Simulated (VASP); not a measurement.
# VCuSn (P-6m2) in VASP: single point with PBE

Aim: the single point of VCuSn with PBE.

Program: VASP 6.6.1. These are calculated values, not measurements. Logs are shortened: lines on timing, memory, paths and dates and some standing lists are left out, and cuts for length are marked.

## Step 1: The structure

It takes space group P-6m2 (No. 187, hexagonal). Conventional cell: a = 3.866 Å, b = 3.866 Å, c = 4.059 Å, α = 90.00°, β = 90.00°, γ = 120.00°. Around V (site symmetry -6m2) lie 6 Sn at 3.02 Å and 6 Cu at 3.02 Å. Around Sn (site symmetry -6m2) lie 3 Cu at 2.23 Å. Cu (site symmetry -6m2) has 3 Sn at 2.23 Å as nearest neighbours.

The cell was built by a generator and needn't be a form met in nature.

## Step 2: Single point, PBE

INCAR reads:

```
SYSTEM = VCuSn
PREC = Accurate
ENCUT = 520
EDIFF = 1E-6
ISMEAR = 0
SIGMA = 0.1
LREAL = .False.
LASPH = .True.
NELM = 80
ALGO = Fast
ISIF = 2
LWAVE = .False.
LCHARG = .False.
GGA = PE
NBANDS = 26
```

KPOINTS reads:

```
Automatic mesh
0
Gamma
  6 6 4
  0 0 0
```

POSCAR reads:

```
VCuSn
1.0
    3.8657900000      0.0000000000      0.0000000000
   -1.9328900000      3.3478700000      0.0000000000
    0.0000000000      0.0000000000      4.0590800000
V Sn Cu
1 1 1
Direct
    0.0000000000      0.0000000000      0.0000000000
    0.3333333300      0.6666666700      0.5000000000
    0.6666666700      0.3333333300      0.5000000000
```

Potentials or basis: VASP PAW PBE potentials, release 64 (V_sv, Sn_d, Cu).

The run is started by

```sh
> cat potpaw_PBE.64/V_sv/POTCAR potpaw_PBE.64/Sn_d/POTCAR potpaw_PBE.64/Cu/POTCAR > POTCAR
> mpirun -np 1 vasp_std > vasp.out
```

OUTCAR:

```text
SYSTEM = VCuSn
   PREC = Accurate
   ENCUT = 520
   EDIFF = 1E-6
   ISMEAR = 0
   LREAL = .False.
   LASPH = .True.
   NELM = 80
   ISIF = 2
   GGA = PE

 ion  position               nearest neighbor table
   1  0.000  0.000  0.000-   2 3.02   2 3.02   2 3.02   2 3.02   2 3.02   2 3.02
   2  0.333  0.667  0.500-   3 2.23   3 2.23   3 2.23   1 3.02   1 3.02   1 3.02   1 3.02   1 3.02
                             1 3.02
   3  0.667  0.333  0.500-   2 2.23   2 2.23   2 2.23

  LATTYP: Found a hexagonal cell.
 ALAT       =     3.8657900000
 C/A-ratio  =     1.0500001293

  Lattice vectors:

 A1 = (   3.8657900000,   0.0000000000,   0.0000000000)
 A2 = (  -1.9328900000,   3.3478700000,   0.0000000000)
 A3 = (   0.0000000000,   0.0000000000,   4.0590800000)

Analysis of symmetry for initial positions (statically):
=====================================================================
 Subroutine PRICEL returns:
 Original cell was already a primitive cell.

 Routine SETGRP: Setting up the symmetry group for a
 hexagonal supercell.

 Subroutine GETGRP returns: Found 12 space group operations
 (whereof 12 operations were pure point group operations)
 out of a pool of 24 trial point group operations.

The static configuration has the point symmetry D_3h.

Analysis of symmetry for dynamics (positions and initial velocities):
=====================================================================
 Subroutine PRICEL returns:
 Original cell was already a primitive cell.

 Routine SETGRP: Setting up the symmetry group for a
 hexagonal supercell.

 Subroutine GETGRP returns: Found 12 space group operations
 (whereof 12 operations were pure point group operations)
 out of a pool of 24 trial point group operations.

The dynamic configuration has the point symmetry D_3h.

 Subroutine INISYM returns: Found 12 space group operations
 (whereof 12 operations are pure point group operations),
 and found     1 'primitive' translations

----------------------------------------------------------------------------------------

                                     Primitive cell

  volume of cell :      52.5333

  direct lattice vectors                    reciprocal lattice vectors
     3.865790000  0.000000000  0.000000000     0.258679339  0.149348304  0.000000000
    -1.932890000  3.347870000  0.000000000     0.000000000  0.298697381  0.000000000
     0.000000000  0.000000000  4.059080000     0.000000000  0.000000000  0.246361244

  length of vectors
     3.865790000  3.865785469  4.059080000     0.298697031  0.298697381  0.246361244

  position of ions in fractional coordinates (direct lattice)
     0.000000000  0.000000000  0.000000000
     0.333333330  0.666666670  0.500000000
     0.666666670  0.333333330  0.500000000

  ion indices of the primitive-cell ions
   primitive index   ion index
                 1           1
                 2           2
                 3           3

----------------------------------------------------------------------------------------

 KPOINTS: Automatic mesh

Automatic generation of k-mesh.
 Grid dimensions read from file:
 generate k-points for:    6    6    4

 Generating k-lattice:

  Cartesian coordinates                     Fractional coordinates (reciprocal lattice)
     0.043113223  0.024891384  0.000000000     0.166666667  0.000000000  0.000000000
     0.000000000  0.049782897  0.000000000     0.000000000  0.166666667  0.000000000
     0.000000000  0.000000000  0.061590311     0.000000000  0.000000000  0.250000000

  Length of vectors
     0.049782838  0.049782897  0.061590311

  Shift w.r.t. Gamma in fractional coordinates (k-lattice)
     0.000000000  0.000000000  0.000000000

 Subroutine IBZKPT returns following result:
 ===========================================

 Found     21 irreducible k-points:

 Following reciprocal coordinates:
            Coordinates               Weight
  0.000000  0.000000  0.000000      1.000000
  0.166667  0.000000  0.000000      6.000000
  0.333333  0.000000  0.000000      6.000000
  0.500000  0.000000  0.000000      3.000000
  0.166667  0.166667  0.000000      6.000000
  0.333333  0.166667  0.000000     12.000000
[... 13 lines left out ...]
  0.333333  0.166667  0.500000     12.000000
  0.333333  0.333333  0.500000      2.000000
   k-points           NKPTS =     21   k-points in BZ     NKDIM =     21   number of bands    NBANDS=     26
   number of dos      NEDOS =    301   number of ions     NIONS =      3
   total plane-waves  NPLWV =  27000
   dimension x,y,z NGX =    30 NGY =   30 NGZ =   30
   dimension x,y,z NGXF=    60 NGYF=   60 NGZF=   60
   ions per type =               1   1   1
   NGX,Y,Z   is equivalent  to a cutoff of  12.90, 12.90, 12.29 a.u.
   NGXF,Y,Z  is equivalent  to a cutoff of  25.80, 25.80, 24.57 a.u.
 SYSTEM =  VCuSn
   PREC   = accura    normal or accurate (medium, high low for compatibility)
   ISTART =      0    job   : 0-new  1-cont  2-samecut
   ICHARG =      2    charge: 1-file 2-atom 10-const
   ISPIN  =      1    spin polarized calculation?
   LNONCOLLINEAR =      F non collinear calculations
   LSORBIT =      F    spin-orbit coupling
   LASPH  =      T    aspherical Exc in radial PAW
   ENCUT  =  520.0 eV  38.22 Ry    6.18 a.u.   7.19  7.19  7.55*2*pi/ulx,y,z
   NELM   =     80;   NELMIN=  2; NELMDL= -5     # of ELM steps
   EDIFF  = 0.1E-05   stopping-criterion for ELM
   LREAL  =      F    real-space projection
   EDIFFG = 0.1E-04   stopping-criterion for IOM
   NSW    =      0    number of steps for IOM
   IBRION =     -1    ionic relax: 0-MD 1-quasi-New 2-CG
   NFREE  =      0    steps in history (QN), initial steepest desc. (CG)
   ISIF   =      2    stress and relaxation
   ISYM   =      2    0-nonsym 1-usesym 2-fastsym
   POTIM  = 0.5000    time-step for ionic-motion
   TEBEG  =    0.0;   TEEND  =   0.0 temperature during run
   PSTRESS=    0.0 pullay stress
   NELECT =      38.0000    total number of electrons
   NUPDOWN=      -1.0000    fix difference up-down
   EMIN   =  10.00;   EMAX   =-10.00  energy-range for DOS
   EFERMI =   0.00;   METHOD = LEGACY
   ISMEAR =     0;   SIGMA  =   0.10  broadening in eV -4-tet -1-fermi 0-gaus
   EFERMI_NEDOS =   21; number of points for ismear=-14 and -15
   IALGO  =     68    algorithm
   IMIX   =      4    mixing-type and parameters
     AMIX     =   0.40;   BMIX     =  1.00
     AMIX_MAG =   1.60;   BMIX_MAG =  1.00
  volume/ion in A,a.u.               =      17.51       118.17
  Fermi-wavevector in a.u.,A,eV,Ry     =   1.469573  2.777091 29.383758  2.159645
  Thomas-Fermi vector in A             =   2.584934
   LORBIT       =      0    0 simple, 1 ext, 2 COOP (PROOUT), +10 PAW based schemes
   GGA     = PE    functional components
   LHFCALC =     F    Hartree Fock is set to
   AEXX    =    0.0000 exact exchange contribution
   IVDW    =     0    specifies the selected vdW correction
   LEPSILON=     F    determine dielectric tensor
   LRPA    =     F    only Hartree local field effects (RPA)
 non-spin polarized calculation
 RMM-DIIS sequential band-by-band and
 Gauss-broadening in eV      SIGMA  =   0.10
  energy-cutoff  :      520.00
  volume of cell :       52.53
 maximum number of plane-waves:      1434
 NGX is ok and might be reduce to    30
   NGX = 15   NGY = 15   NGZ = 15

 number of electron      37.9999988 magnetization

 Free energy of the ion-electron system (eV)
  ---------------------------------------------------
  ext. energy  EPLUGINS =         0.00000000
  ---------------------------------------------------
  free energy    TOTEN  =       -13.94128119 eV

  energy without entropy =      -13.92624985  energy(sigma->0) =      -13.93376552

 E-fermi :   8.5026     XC(G=0): -11.5122

 val. band max:        8.4258489210   @ k =   0.0000   0.0000   0.2500
 cond. band min:       8.5140446761   @ k =   0.3333   0.1667   0.0000
 fundamental gap:      0.0881957551
 Fermi energy:         8.5026398301

 k-point     1 :       0.0000    0.0000    0.0000
  band No.  band energies     occupation
      1     -56.1564      2.00000
      2     -30.0463      2.00000
      3     -29.9545      2.00000
      4     -29.9545      2.00000
      5     -12.8192      2.00000
      6     -12.8192      2.00000
[... 18 lines left out ...]
     25      14.2541      0.00000
     26      14.2699      0.00000

 k-point     2 :       0.1667    0.0000    0.0000
  band No.  band energies     occupation
      1     -56.1563      2.00000
      2     -30.0460      2.00000
      3     -29.9577      2.00000
      4     -29.9553      2.00000
      5     -12.8304      2.00000
      6     -12.8132      2.00000
[... 18 lines left out ...]
     25      14.2130      0.00000
     26      16.5115      0.00000

 k-point     3 :       0.3333    0.0000    0.0000
  band No.  band energies     occupation
      1     -56.1559      2.00000
      2     -30.0454      2.00000
      3     -29.9641      2.00000
      4     -29.9569      2.00000
      5     -12.8522      2.00000
      6     -12.8013      2.00000
[... 18 lines left out ...]
     25      14.1251      0.00000
     26      15.6595      0.00000

 k-point     4 :       0.5000    0.0000    0.0000
  band No.  band energies     occupation
      1     -56.1557      2.00000
      2     -30.0451      2.00000
      3     -29.9673      2.00000
      4     -29.9577      2.00000
      5     -12.8631      2.00000
      6     -12.7953      2.00000
[... 18 lines left out ...]
     25      14.0129      0.00000
     26      14.0856      0.00000
[... 409 lines left out ...]
      1     -56.1558      2.00000
      2     -30.0509      2.00000
      3     -29.9613      2.00000
      4     -29.9568      2.00000
      5     -12.8408      2.00000
      6     -12.8093      2.00000
[... 18 lines left out ...]
     25      13.5750      0.00000
     26      15.6742      0.00000

 k-point    20 :       0.3333    0.1667    0.5000
  band No.  band energies     occupation
      1     -56.1555      2.00000
      2     -30.0501      2.00000
      3     -29.9650      2.00000
      4     -29.9591      2.00000
      5     -12.8493      2.00000
      6     -12.8056      2.00000
[... 18 lines left out ...]
     25      12.6219      0.00000
     26      15.7525      0.00000

 k-point    21 :       0.3333    0.3333    0.5000
  band No.  band energies     occupation
      1     -56.1554      2.00000
      2     -30.0499      2.00000
      3     -29.9631      2.00000
      4     -29.9630      2.00000
      5     -12.8379      2.00000
      6     -12.8181      2.00000
[... 18 lines left out ...]
     25      10.7371      0.00000
     26      19.3525      0.00000

------------------------ aborting loop because EDIFF is reached ----------------------------------------

  FORCE on cell =-STRESS in cart. coord.  units (eV):
  Direction    XX          YY          ZZ          XY          YZ          ZX
  --------------------------------------------------------------------------------------
  -------------------------------------------------------------------------------------
  Total        8.5553868      8.5553748     -6.2794498      0.0000128     -0.0000000      0.0000000
  in kB      260.9250512    260.9246855   -191.5127615      0.0003897     -0.0000000      0.0000000
  external PRESSURE =     110.1123251 kB  Pullay stress =       0.0000000 kB

 VOLUME and BASIS-vectors are now :
 -----------------------------------------------------------------------------
  energy-cutoff  :      520.00
  volume of cell :       52.53
      direct lattice vectors                 reciprocal lattice vectors
     3.865790000  0.000000000  0.000000000     0.258679339  0.149348304  0.000000000
    -1.932890000  3.347870000  0.000000000     0.000000000  0.298697381  0.000000000
     0.000000000  0.000000000  4.059080000     0.000000000  0.000000000  0.246361244

 POSITION                                       TOTAL-FORCE (eV/Angst)
 -----------------------------------------------------------------------------------
      0.00000      0.00000      0.00000         0.000000      0.000000      0.000000
      0.00000      2.23191      2.02954         0.000000      0.000000      0.000000
      1.93290      1.11596      2.02954        -0.000000      0.000000      0.000000
 -----------------------------------------------------------------------------------
    total drift:                                0.000086      0.000050     -0.000000

  FREE ENERGIE OF THE ION-ELECTRON SYSTEM (eV)
  ---------------------------------------------------
  free  energy   TOTEN  =       -13.9412811872 eV

  energy  without entropy=      -13.9262498517  energy(sigma->0) =      -13.93376552
```

It took 32 s on 1 thread of Intel Xeon Platinum 8559C (Emerald Rapids), shared host; peak memory 0.18 GiB.

What came out:

```yaml
Free_energy: -13.9413 eV
Pressure: 11.0 GPa
Band_gap_on_the_k_mesh: none (metal or under the smearing width)
```

Stress tensor (GPa, compression positive):
```
 26.09   0.00   0.00
  0.00  26.09   0.00
  0.00   0.00 -19.15
```

Caveat: the k mesh is coarse (spacing up to 0.39 Å⁻¹), so the values aren't converged.
